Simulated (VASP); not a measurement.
All values below come from PBE0 hybrid, VASP's PBE PAW potentials (set 64) (plane waves; VASP).

VASP input:

KPOINTS:
```
K-points
0
gamma
  5 5 5
```

File POSCAR:
```
PbF2
1
    0.0000000000     2.9307370000     2.9307370000
    2.9307370000     0.0000000000     2.9307370000
    2.9307370000     2.9307370000     0.0000000000
Pb F
1 2
Direct
  0.0000000000   0.0000000000   0.0000000000
  0.7500000000   0.7500000000   0.7500000000
  0.2500000000   0.2500000000   0.2500000000
```

### INCAR
```
SYSTEM = PbF2
PREC = Accurate
ENCUT = 400
EDIFF = 1E-6
NELM = 100
ALGO = Normal
LREAL = .FALSE.
LASPH = .TRUE.
ISMEAR = 0
SIGMA = 0.01
GGA = PE
AEXX = 0.25
HFRCUT = -1
LHFCALC = .TRUE.
PRECFOCK = Fast
ISYM = 3
LMAXMIX = 4
LWAVE = .FALSE.
LCHARG = .FALSE.
ISIF = 2
```

POTCAR, in this order: Pb_d F (PBE.64 set). Program: vasp_std.

The run wrote:

OSZICAR:
```
       N       E                     dE             d eps       ncg     rms          rms(c)
DAV:   1    -0.238839992969E+04   -0.23884E+04   -0.13755E+04   376   0.156E+03
DAV:   2    -0.264454614922E+04   -0.25615E+03   -0.24913E+03   432   0.414E+02
DAV:   3    -0.266692550666E+04   -0.22379E+02   -0.22183E+02   384   0.139E+02
DAV:   4    -0.266755319206E+04   -0.62769E+00   -0.62705E+00   386   0.257E+01
DAV:   5    -0.213446083544E+02    0.26462E+04   -0.10301E+01   398   0.569E+01    0.851E+00
DAV:   6    -0.188656875244E+02    0.24789E+01   -0.84745E+00   460   0.277E+01    0.244E+00
DAV:   7    -0.191246216178E+02   -0.25893E+00   -0.16886E+00   384   0.930E+00    0.271E+00
DAV:   8    -0.190779892391E+02    0.46632E-01   -0.92038E-02   380   0.295E+00    0.132E+00
DAV:   9    -0.190691205988E+02    0.88686E-02   -0.62356E-02   364   0.220E+00    0.503E-01
DAV:  10    -0.190691485356E+02   -0.27937E-04   -0.24245E-03   382   0.573E-01    0.287E-01
DAV:  11    -0.190689131615E+02    0.23537E-03   -0.16125E-03   400   0.392E-01    0.188E-01
DAV:  12    -0.190692980084E+02   -0.38485E-03   -0.66405E-04   368   0.223E-01    0.127E-01
DAV:  13    -0.190695512481E+02   -0.25324E-03   -0.10847E-04   360   0.119E-01    0.762E-02
DAV:  14    -0.190696972444E+02   -0.14600E-03   -0.49136E-05   374   0.804E-02    0.446E-02
DAV:  15    -0.190697772866E+02   -0.80042E-04   -0.19412E-05   360   0.471E-02    0.275E-02
DAV:  16    -0.190698194251E+02   -0.42138E-04   -0.95807E-06   368   0.297E-02    0.177E-02
DAV:  17    -0.190698413307E+02   -0.21906E-04   -0.45093E-06   364   0.193E-02    0.115E-02
DAV:  18    -0.190698525159E+02   -0.11185E-04   -0.20816E-06   344   0.128E-02    0.749E-03
DAV:  19    -0.190698581679E+02   -0.56520E-05   -0.10500E-06   316   0.898E-03    0.489E-03
DAV:  20    -0.190698610111E+02   -0.28432E-05   -0.54135E-07   288   0.626E-03    0.322E-03
DAV:  21    -0.190698624381E+02   -0.14270E-05   -0.27613E-07   276   0.432E-03    0.214E-03
DAV:  22    -0.190698631524E+02   -0.71426E-06   -0.13753E-07   276   0.301E-03
   1 F= -.19069863E+02 E0= -.19069863E+02  d E =-.124019E-22
```

**OUTCAR**
```
------------------------ aborting loop because EDIFF is reached ----------------------------------------
  FORCE on cell =-STRESS in cart. coord.  units (eV):
  Direction    XX          YY          ZZ          XY          YZ          ZX
  --------------------------------------------------------------------------------------
  Total       -0.9660587     -0.9660587     -0.9660587     -0.0000000     -0.0000000     -0.0000000
  in kB      -30.7435174    -30.7435174    -30.7435174     -0.0000000     -0.0000000     -0.0000000
  external PRESSURE =     -30.7435174 kB  Pullay stress =       0.0000000 kB
  volume of cell :       50.35
      direct lattice vectors                 reciprocal lattice vectors
     0.000000000  2.930737000  2.930737000    -0.170605551  0.170605551  0.170605551
     2.930737000  0.000000000  2.930737000     0.170605551 -0.170605551  0.170605551
     2.930737000  2.930737000  0.000000000     0.170605551  0.170605551 -0.170605551
 POSITION                                       TOTAL-FORCE (eV/Angst)
 -----------------------------------------------------------------------------------
      0.00000      0.00000      0.00000         0.000000      0.000000      0.000000
      4.39611      4.39611      4.39611        -0.000000     -0.000000      0.000000
      1.46537      1.46537      1.46537         0.000000      0.000000     -0.000000
 -----------------------------------------------------------------------------------
    total drift:                               -0.000000     -0.000000     -0.000000
  FREE ENERGIE OF THE ION-ELECTRON SYSTEM (eV)
  ---------------------------------------------------
  free  energy   TOTEN  =       -19.0698631524 eV

  energy  without entropy=      -19.0698631524  energy(sigma->0) =      -19.06986315

  exchange ACFDT corr.  =         0.00000000  see jH, gK, PRB 81, 115126
```
(Selected blocks of OUTCAR.)

File OUTCAR:
```
 val. band max:        0.9554217230   @ k =  -0.4000   0.4000   0.0000

 cond. band min:       7.4997822166   @ k =   0.4000   0.4000   0.0000


 Fermi energy:         1.0226699574

 k-point     1 :       0.0000    0.0000    0.0000
  band No.  band energies     occupation
      1     -22.6610      2.00000
      2     -21.9675      2.00000
      3     -14.6962      2.00000
      4     -14.6962      2.00000
      5     -14.6961      2.00000
      6     -14.5947      2.00000
      7     -14.5947      2.00000
      8      -3.5592      2.00000
      9      -2.4426      2.00000
     10      -2.4426      2.00000
     11      -2.4423      2.00000
     12      -1.9023      2.00000
     13      -1.9023      2.00000
     14      -1.9020      2.00000
     15       9.9775      0.00000
     16       9.9775      0.00000
     17       9.9775      0.00000
     18      13.7949      0.00000

 k-point     2 :       0.2000    0.0000    0.0000
  band No.  band energies     occupation
      1     -22.5789      2.00000
      2     -22.0331      2.00000
      3     -14.6787      2.00000
      4     -14.6787      2.00000
      5     -14.6067      2.00000
      6     -14.5939      2.00000
      7     -14.5939      2.00000
      8      -4.5389      2.00000
      9      -2.6476      2.00000
     10      -2.5130      2.00000
     11      -2.5127      2.00000
     12      -1.9628      2.00000
     13      -1.9625      2.00000
     14      -0.6201      2.00000
     15       8.8409      0.00000
     16      10.3271      0.00000
     17      10.3271      0.00000
     18      15.7568      0.00000

 k-point     3 :       0.4000    0.0000    0.0000
  band No.  band energies     occupation
      1     -22.3963      2.00000
      2     -22.1934      2.00000
      3     -14.6652      2.00000
      4     -14.6652      2.00000
      5     -14.5772      2.00000
      6     -14.5771      2.00000
      7     -14.4687      2.00000
      8      -5.4007      2.00000
      9      -2.9237      2.00000
...
```

At this cut-off the stress carries a Pulay error, which pulls relaxed volumes low. Unless said otherwise, spin-orbit coupling is left out, though it shifts the bands of the heavy elements here.

The structure comes from a computed database's PbF2 entry; how it stands against other phases isn't given here. The cell was not relaxed at this level.
